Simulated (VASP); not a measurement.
A convergence study with VASP on Zr (hcp): one setting is varied, all else stays as given below, so the limit is that of these other settings. The cell's lengths are 1 % over those of the tabulated start and one atom is moved, so it is off equilibrium.

```xyz
2
Lattice="1.6312 -2.8252 0.0000 1.6312 2.8252 0.0000 0.0000 0.0000 5.2015" Properties=species:S:1:pos:R:3 pbc="T T T"
Zr     1.6311     0.9417     1.3004
Zr     1.6918    -0.9417     3.9011
```

Calculation: PBE GGA, VASP's PBE PAW potentials (set 64) (plane waves; VASP). The tightest run used: 1000 eV cut-off, 14×14×8 Γ-centred mesh, first-order Methfessel-Paxton smearing of 0.10 eV, potentials Zr_sv.

The reference is ENCUT = 1000, which took about 9 core-minutes. Times come from single runs on busy shared machines, so they are rough: good to a factor of about 2.

Task: Of the settings ENCUT = 150; ENCUT = 200; ENCUT = 250; ENCUT = 300; ENCUT = 350; ENCUT = 400; ENCUT = 450; ENCUT = 500; ENCUT = 550; ENCUT = 600; ENCUT = 650; ENCUT = 700; ENCUT = 750; ENCUT = 800; ENCUT = 850; ENCUT = 1000, which is the lowest that keeps the difference from the reference in the stress, largest component (GPa) within 0.1 from there on, and what does it cost?

Result: ENCUT = 450; its cost over the reference is about 1/3.
```csv
setting,"difference in the stress, largest component (GPa)",cost over the reference
ENCUT = 150,147.65,about 1/10
ENCUT = 200,14.88,about 1/10
ENCUT = 250,0.09,about 1/6
ENCUT = 300,0.71,about 1/6
ENCUT = 350,0.78,about 1/5
ENCUT = 400,0.24,about 1/4
ENCUT = 450,0.02,about 1/3
ENCUT = 500,0.05,about 1/4
ENCUT = 550,0.08,within a factor of 2
ENCUT = 600,0.06,within a factor of 2
ENCUT = 650,0.03,within a factor of 2
ENCUT = 700,0.01,within a factor of 2
ENCUT = 750,0.02,within a factor of 2
ENCUT = 800,0.03,within a factor of 2
ENCUT = 850,0.00,within a factor of 2
ENCUT = 1000,0.00,reference
```

Left out are rungs that failed or repeat a setting and relaxations that didn't move; long series are thinned to 24 rows.

The compound is Zr in the hcp structure. The cell was not relaxed at this level, it is distorted from the ideal structure.
